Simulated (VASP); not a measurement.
Method: PBEsol GGA, VASP's PBE PAW potentials (set 64) (plane waves; VASP).

VASP input:

### INCAR
```
# general
SYSTEM  = GeSe
PREC    = Accurate
ENCUT   = 420
LREAL   = F
LASPH   = T

# electronic loop
EDIFF   = 1E-6
NELM    = 100
ALGO    = Normal
LMAXMIX = 4

# smearing
ISMEAR  = 0
SIGMA   = 0.01

# functional
GGA     = PS

# ions
IBRION  = 2
NSW     = 50
ISIF    = 3
EDIFFG  = -0.01

# output
LWAVE   = F
LCHARG  = F
```

File POSCAR:
```
GeSe
1
   11.1277110000     0.0000000000     0.0000000000
    0.0000000000     3.7440160000     0.0000000000
    0.0000000000     0.0000000000     4.6111860000
Ge Se
4 4
Direct
  0.1291000000   0.2500000000   0.1190000000
  0.8709000000   0.7500000000   0.8810000000
  0.3709000000   0.7500000000   0.6190000000
  0.6291000000   0.2500000000   0.3810000000
  0.8492800000   0.2500000000   0.5154700000
  0.1507200000   0.7500000000   0.4845300000
  0.6507200000   0.7500000000   0.0154700000
  0.3492800000   0.2500000000   0.9845300000
```

KPOINTS:
```
Automatic
0
G
 2 4 3
0 0 0
```

POTCAR, in this order: Ge_d Se (PBE.64 set). Program: vasp_std.

The run wrote:

File OUTCAR:
```
 ion  position               nearest neighbor table
   1  0.129  0.250  0.119-   8 2.53   6 2.53   6 2.53
   2  0.871  0.750  0.881-   7 2.53   5 2.53   5 2.53
   3  0.371  0.750  0.619-   6 2.53   8 2.53   8 2.53
   4  0.629  0.250  0.381-   5 2.53   7 2.53   7 2.53
   5  0.849  0.250  0.515-   4 2.53   2 2.53   2 2.53
   6  0.151  0.750  0.485-   3 2.53   1 2.53   1 2.53
   7  0.651  0.750  0.015-   2 2.53   4 2.53   4 2.53
   8  0.349  0.250  0.985-   1 2.53   3 2.53   3 2.53
  LATTYP: Found a simple orthorhombic cell.
 ALAT       =     3.7440160000
 B/A-ratio  =     1.2316149290
 C/A-ratio  =     2.9721323306
 Subroutine PRICEL returns:
 Original cell was already a primitive cell.
 Subroutine GETGRP returns: Found  8 space group operations
The static configuration has the point symmetry S_2 .
 The point group associated with its full space group is D_2h.
The dynamic configuration has the point symmetry S_2 .
 Subroutine INISYM returns: Found  8 space group operations
 Subroutine IBZKPT returns following result:
 Found     12 irreducible k-points:

 Following reciprocal coordinates:
            Coordinates               Weight
...
```

File OSZICAR:
```
...
  39 F= -.37033808E+02 E0= -.37033808E+02  d E =-.470973E-03
       N       E                     dE             d eps       ncg     rms          rms(c)
DAV:   1    -0.370342211866E+02   -0.41299E-03   -0.91933E-02  1360   0.167E+00    0.133E-01
DAV:   2    -0.370341496663E+02    0.71520E-04   -0.26808E-03  1432   0.452E-01    0.757E-02
DAV:   3    -0.370340308274E+02    0.11884E-03   -0.24694E-04  1568   0.150E-01    0.240E-02
DAV:   4    -0.370340249209E+02    0.59064E-05   -0.64105E-05  1296   0.587E-02    0.715E-03
DAV:   5    -0.370340247079E+02    0.21308E-06   -0.50225E-06  1176   0.188E-02
  40 F= -.37034025E+02 E0= -.37034025E+02  d E =-.216295E-03
       N       E                     dE             d eps       ncg     rms          rms(c)
DAV:   1    -0.370355912515E+02   -0.15663E-02   -0.60033E-01  1360   0.424E+00    0.340E-01
DAV:   2    -0.370351159136E+02    0.47534E-03   -0.17358E-02  1448   0.112E+00    0.194E-01
DAV:   3    -0.370343293316E+02    0.78658E-03   -0.15941E-03  1464   0.395E-01    0.613E-02
DAV:   4    -0.370342893300E+02    0.40002E-04   -0.43622E-04  1296   0.158E-01    0.183E-02
DAV:   5    -0.370342864217E+02    0.29083E-05   -0.37522E-05  1352   0.522E-02    0.629E-03
DAV:   6    -0.370342868251E+02   -0.40337E-06   -0.29902E-06   928   0.142E-02
  41 F= -.37034287E+02 E0= -.37034287E+02  d E =-.478412E-03
       N       E                     dE             d eps       ncg     rms          rms(c)
DAV:   1    -0.370344376123E+02   -0.15119E-03   -0.50959E-02  1256   0.116E+00    0.738E-02
DAV:   2    -0.370344826161E+02   -0.45004E-04   -0.15993E-03  1560   0.352E-01    0.435E-02
DAV:   3    -0.370344388264E+02    0.43790E-04   -0.56716E-05  1704   0.693E-02    0.214E-02
DAV:   4    -0.370344287678E+02    0.10059E-04   -0.37283E-05  1424   0.460E-02    0.311E-03
DAV:   5    -0.370344296050E+02   -0.83719E-06   -0.10699E-05  1240   0.330E-02    0.200E-03
DAV:   6    -0.370344295670E+02    0.37993E-07   -0.17328E-07   616   0.387E-03
  42 F= -.37034430E+02 E0= -.37034430E+02  d E =-.142742E-03
       N       E                     dE             d eps       ncg     rms          rms(c)
DAV:   1    -0.370348281433E+02   -0.39854E-03   -0.45855E-01  1256   0.349E+00    0.222E-01
DAV:   2    -0.370352244856E+02   -0.39634E-03   -0.14325E-02  1528   0.988E-01    0.130E-01
DAV:   3    -0.370348332598E+02    0.39123E-03   -0.52718E-04  1680   0.203E-01    0.639E-02
DAV:   4    -0.370347438922E+02    0.89368E-04   -0.32590E-04  1488   0.136E-01    0.941E-03
DAV:   5    -0.370347518871E+02   -0.79950E-05   -0.94715E-05  1280   0.975E-02    0.592E-03
DAV:   6    -0.370347518360E+02    0.51079E-07   -0.14468E-06   728   0.102E-02
  43 F= -.37034752E+02 E0= -.37034752E+02  d E =-.465011E-03
       N       E                     dE             d eps       ncg     rms          rms(c)
DAV:   1    -0.370352155907E+02   -0.46370E-03   -0.18346E+00  1256   0.701E+00    0.445E-01
DAV:   2    -0.370367684593E+02   -0.15529E-02   -0.56982E-02  1416   0.186E+00    0.259E-01
DAV:   3    -0.370352478991E+02    0.15206E-02   -0.24803E-03  1576   0.369E-01    0.128E-01
DAV:   4    -0.370348823553E+02    0.36554E-03   -0.12211E-03  1536   0.263E-01    0.189E-02
DAV:   5    -0.370349174455E+02   -0.35090E-04   -0.39192E-04  1280   0.194E-01    0.124E-02
DAV:   6    -0.370349173815E+02    0.63943E-07   -0.76473E-06  1352   0.203E-02
  44 F= -.37034917E+02 E0= -.37034917E+02  d E =-.630556E-03
       N       E                     dE             d eps       ncg     rms          rms(c)
DAV:   1    -0.370349550129E+02   -0.37567E-04   -0.15681E-01  1256   0.203E+00    0.129E-01
DAV:   2    -0.370350936078E+02   -0.13859E-03   -0.49235E-03  1520   0.632E-01    0.761E-02
DAV:   3    -0.370349612400E+02    0.13237E-03   -0.20015E-04  1760   0.126E-01    0.371E-02
DAV:   4    -0.370349320476E+02    0.29192E-04   -0.11350E-04  1528   0.801E-02    0.545E-03
DAV:   5    -0.370349349123E+02   -0.28647E-05   -0.30386E-05  1288   0.543E-02    0.344E-03
DAV:   6    -0.370349350018E+02   -0.89467E-07   -0.46643E-07   656   0.619E-03
  45 F= -.37034935E+02 E0= -.37034935E+02  d E =-.648177E-03
       N       E                     dE             d eps       ncg     rms          rms(c)
DAV:   1    -0.370349841945E+02   -0.49282E-04   -0.24677E-02  1248   0.807E-01    0.333E-02
DAV:   2    -0.370350412834E+02   -0.57089E-04   -0.69942E-04  1304   0.151E-01    0.156E-02
DAV:   3    -0.370350391808E+02    0.21027E-05   -0.19852E-05  1416   0.288E-02    0.105E-02
DAV:   4    -0.370350368615E+02    0.23192E-05   -0.41109E-06   984   0.187E-02    0.230E-03
DAV:   5    -0.370350367984E+02    0.63092E-07   -0.13127E-06   608   0.983E-03
  46 F= -.37035037E+02 E0= -.37035037E+02  d E =-.101797E-03
       N       E                     dE             d eps       ncg     rms          rms(c)
DAV:   1    -0.370348423772E+02    0.19448E-03   -0.22238E-01  1248   0.243E+00    0.100E-01
DAV:   2    -0.370353555256E+02   -0.51315E-03   -0.63124E-03  1320   0.451E-01    0.464E-02
DAV:   3    -0.370353372278E+02    0.18298E-04   -0.17845E-04  1424   0.862E-02    0.313E-02
DAV:   4    -0.370353179246E+02    0.19303E-04   -0.38302E-05  1488   0.560E-02    0.700E-03
DAV:   5    -0.370353180268E+02   -0.10224E-06   -0.11249E-05  1248   0.277E-02    0.275E-03
DAV:   6    -0.370353178594E+02    0.16740E-06   -0.30758E-07   656   0.468E-03
  47 F= -.37035318E+02 E0= -.37035318E+02  d E =-.382858E-03
       N       E                     dE             d eps       ncg     rms          rms(c)
DAV:   1    -0.370338609041E+02    0.14571E-02   -0.89032E-01  1248   0.488E+00    0.201E-01
DAV:   2    -0.370359207096E+02   -0.20598E-02   -0.25375E-02  1328   0.899E-01    0.928E-02
DAV:   3    -0.370358492374E+02    0.71472E-04   -0.70533E-04  1424   0.172E-01    0.629E-02
DAV:   4    -0.370357733956E+02    0.75842E-04   -0.15100E-04  1464   0.111E-01    0.138E-02
DAV:   5    -0.370357744514E+02   -0.10558E-05   -0.44357E-05  1320   0.550E-02    0.545E-03
DAV:   6    -0.370357739960E+02    0.45536E-06   -0.11955E-06   720   0.931E-03
  48 F= -.37035774E+02 E0= -.37035774E+02  d E =-.838994E-03
       N       E                     dE             d eps       ncg     rms          rms(c)
DAV:   1    -0.370285137111E+02    0.72607E-02   -0.35698E+00  1248   0.985E+00    0.407E-01
DAV:   2    -0.370368561132E+02   -0.83424E-02   -0.10299E-01  1320   0.181E+00    0.185E-01
DAV:   3    -0.370365970637E+02    0.25905E-03   -0.29035E-03  1440   0.353E-01    0.126E-01
DAV:   4    -0.370362976728E+02    0.29939E-03   -0.60016E-04  1472   0.223E-01    0.270E-02
DAV:   5    -0.370363026055E+02   -0.49327E-05   -0.17166E-04  1320   0.109E-01    0.108E-02
DAV:   6    -0.370363011508E+02    0.14547E-05   -0.56414E-06  1224   0.186E-02    0.718E-03
DAV:   7    -0.370363005562E+02    0.59462E-06   -0.13484E-06   656   0.101E-02
  49 F= -.37036301E+02 E0= -.37036301E+02  d E =-.136555E-02
       N       E                     dE             d eps       ncg     rms          rms(c)
DAV:   1    -0.370029563476E+02    0.33345E-01   -0.14366E+01  1248   0.202E+01    0.838E-01
DAV:   2    -0.370381154880E+02   -0.35159E-01   -0.43254E-01  1328   0.378E+00    0.374E-01
DAV:   3    -0.370372079658E+02    0.90752E-03   -0.12198E-02  1480   0.742E-01    0.257E-01
DAV:   4    -0.370360072139E+02    0.12008E-02   -0.23459E-03  1464   0.427E-01    0.535E-02
DAV:   5    -0.370360231769E+02   -0.15963E-04   -0.64432E-04  1296   0.208E-01    0.213E-02
DAV:   6    -0.370360178992E+02    0.52777E-05   -0.22475E-05  1392   0.355E-02    0.143E-02
DAV:   7    -0.370360160340E+02    0.18653E-05   -0.60849E-06  1192   0.208E-02    0.307E-03
DAV:   8    -0.370360159704E+02    0.63601E-07   -0.81920E-07   672   0.874E-03
  50 F= -.37036016E+02 E0= -.37036016E+02  d E =-.108097E-02
```

File OUTCAR:
```
------------------------ aborting loop because EDIFF is reached ----------------------------------------
  FORCE on cell =-STRESS in cart. coord.  units (eV):
  Direction    XX          YY          ZZ          XY          YZ          ZX
  --------------------------------------------------------------------------------------
  Total        0.0495634     -0.0391151     -0.3088644      0.0000000      0.0000000      0.0000000
  in kB        0.4499161     -0.3550711     -2.8037434      0.0000000      0.0000000      0.0000000
  external PRESSURE =      -0.9029661 kB  Pullay stress =       0.0000000 kB
  volume of cell :      176.50
      direct lattice vectors                 reciprocal lattice vectors
    11.135115830  0.000000000  0.000000000     0.089805981  0.000000000  0.000000000
     0.000000000  3.902149381 -0.000000000     0.000000000  0.256269021 -0.000000000
     0.000000000  0.000000000  4.062014797     0.000000000  0.000000000  0.246183249
  FREE ENERGIE OF THE ION-ELECTRON SYSTEM (eV)
  ---------------------------------------------------
  free  energy   TOTEN  =       -37.0360159704 eV

  energy  without entropy=      -37.0360159704  energy(sigma->0) =      -37.03601597
```
(Selected blocks of OUTCAR.)

**CONTCAR**
```
GeSe
   1.00000000000000
    11.1351158302643380    0.0000000000000000    0.0000000000000000
     0.0000000000000000    3.9021493805522289   -0.0000000000000003
     0.0000000000000000    0.0000000000000004    4.0620147971111393
  Ge              Se
     4     4
Direct
     0.1316819493628496    0.2500000000000000    0.1203181706716936
     0.8683180506371504    0.7500000000000000    0.8796818293283064
     0.3683180506371502    0.7500000000000000    0.6203181706716936
     0.6316819493628496    0.2500000000000000    0.3796818293283065
     0.8627013669050171    0.2500000000000000    0.4485384014611901
     0.1372986330949829    0.7500000000000000    0.5514615985388092
     0.6372986330949829    0.7500000000000000    0.9485384014611909
     0.3627013669050169    0.2500000000000000    0.0514615985388095
```

File stdout:
```
...
DAV:   3    -0.370353372278E+02    0.18298E-04   -0.17845E-04  1424   0.862E-02    0.313E-02
DAV:   4    -0.370353179246E+02    0.19303E-04   -0.38302E-05  1488   0.560E-02    0.700E-03
DAV:   5    -0.370353180268E+02   -0.10224E-06   -0.11249E-05  1248   0.277E-02    0.275E-03
DAV:   6    -0.370353178594E+02    0.16740E-06   -0.30758E-07   656   0.468E-03
  47 F= -.37035318E+02 E0= -.37035318E+02  d E =-.382858E-03
 ZBRENT: increasing intervall
 bond charge predicted
       N       E                     dE             d eps       ncg     rms          rms(c)
DAV:   1    -0.370338609041E+02    0.14571E-02   -0.89032E-01  1248   0.488E+00    0.201E-01
DAV:   2    -0.370359207096E+02   -0.20598E-02   -0.25375E-02  1328   0.899E-01    0.928E-02
DAV:   3    -0.370358492374E+02    0.71472E-04   -0.70533E-04  1424   0.172E-01    0.629E-02
DAV:   4    -0.370357733956E+02    0.75842E-04   -0.15100E-04  1464   0.111E-01    0.138E-02
DAV:   5    -0.370357744514E+02   -0.10558E-05   -0.44357E-05  1320   0.550E-02    0.545E-03
DAV:   6    -0.370357739960E+02    0.45536E-06   -0.11955E-06   720   0.931E-03
  48 F= -.37035774E+02 E0= -.37035774E+02  d E =-.838994E-03
 ZBRENT: increasing intervall
 bond charge predicted
       N       E                     dE             d eps       ncg     rms          rms(c)
DAV:   1    -0.370285137111E+02    0.72607E-02   -0.35698E+00  1248   0.985E+00    0.407E-01
DAV:   2    -0.370368561132E+02   -0.83424E-02   -0.10299E-01  1320   0.181E+00    0.185E-01
DAV:   3    -0.370365970637E+02    0.25905E-03   -0.29035E-03  1440   0.353E-01    0.126E-01
DAV:   4    -0.370362976728E+02    0.29939E-03   -0.60016E-04  1472   0.223E-01    0.270E-02
DAV:   5    -0.370363026055E+02   -0.49327E-05   -0.17166E-04  1320   0.109E-01    0.108E-02
DAV:   6    -0.370363011508E+02    0.14547E-05   -0.56414E-06  1224   0.186E-02    0.718E-03
DAV:   7    -0.370363005562E+02    0.59462E-06   -0.13484E-06   656   0.101E-02
  49 F= -.37036301E+02 E0= -.37036301E+02  d E =-.136555E-02
 ZBRENT: increasing intervall
 bond charge predicted
       N       E                     dE             d eps       ncg     rms          rms(c)
DAV:   1    -0.370029563476E+02    0.33345E-01   -0.14366E+01  1248   0.202E+01    0.838E-01
DAV:   2    -0.370381154880E+02   -0.35159E-01   -0.43254E-01  1328   0.378E+00    0.374E-01
DAV:   3    -0.370372079658E+02    0.90752E-03   -0.12198E-02  1480   0.742E-01    0.257E-01
DAV:   4    -0.370360072139E+02    0.12008E-02   -0.23459E-03  1464   0.427E-01    0.535E-02
DAV:   5    -0.370360231769E+02   -0.15963E-04   -0.64432E-04  1296   0.208E-01    0.213E-02
DAV:   6    -0.370360178992E+02    0.52777E-05   -0.22475E-05  1392   0.355E-02    0.143E-02
DAV:   7    -0.370360160340E+02    0.18653E-05   -0.60849E-06  1192   0.208E-02    0.307E-03
DAV:   8    -0.370360159704E+02    0.63601E-07   -0.81920E-07   672   0.874E-03
  50 F= -.37036016E+02 E0= -.37036016E+02  d E =-.108097E-02
 ZBRENT: bracketing found
 ZBRENT: interpolating
```

Convergence was not reached.

The run did not end as a converged relaxation. Energy and stress use the plane-wave basis of the starting cell.

The structure comes from a computed database's GeSe entry; how it stands against other phases isn't given here. This run relaxes it. Symmetry was kept, so distortions that lower it aren't found. The k-mesh is coarse (spacing up to 0.52 per Å, 2π included), so the numbers may not be converged in it. The run is one of a series of settings (EDIFFG = -0.01, ENCUT = 420, IBRION = 2, ISIF = 3, NSW = 50 against the base run), some of them coarse on purpose.
